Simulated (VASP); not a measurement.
Given:

```
K2O
1.0
    0.00000     3.17496     3.17496
    3.17496     0.00000     3.17496
    3.17496     3.17496     0.00000
K O
2 1
Cartesian
  1.58748   1.58748   1.58748
  4.76245   4.76245   4.76245
  0.00000   0.00000   0.00000
```

The numbers are results of PBEsol GGA, VASP's PBE PAW potentials (set 64) (plane waves; VASP 6.6.1), not measurements. Settings: 520 eV cut-off, Gaussian smearing of 0.050 eV, potentials K_sv O.

Question: Give the energies of bands 10 to 15 at the high-symmetry points, in eV from the valence-band maximum.

Answer: 
```tsv
band	Γ	X	U	L	W
10	-0.53	-0.78	-0.54	-0.49	-0.35
11	-0.53	0.00	-0.14	-0.22	-0.35
12	-0.53	0.00	-0.07	-0.22	-0.01
13	1.84	3.22	3.38	4.04	3.41
14	5.43	6.31	6.24	6.34	6.25
15	5.43	6.35	6.61	6.60	6.25
```

The gap is indirect, 1.84 eV, from the valence maximum at X to the conduction minimum at Γ.

The compound is K2O in the antifluorite structure. It was relaxed first.
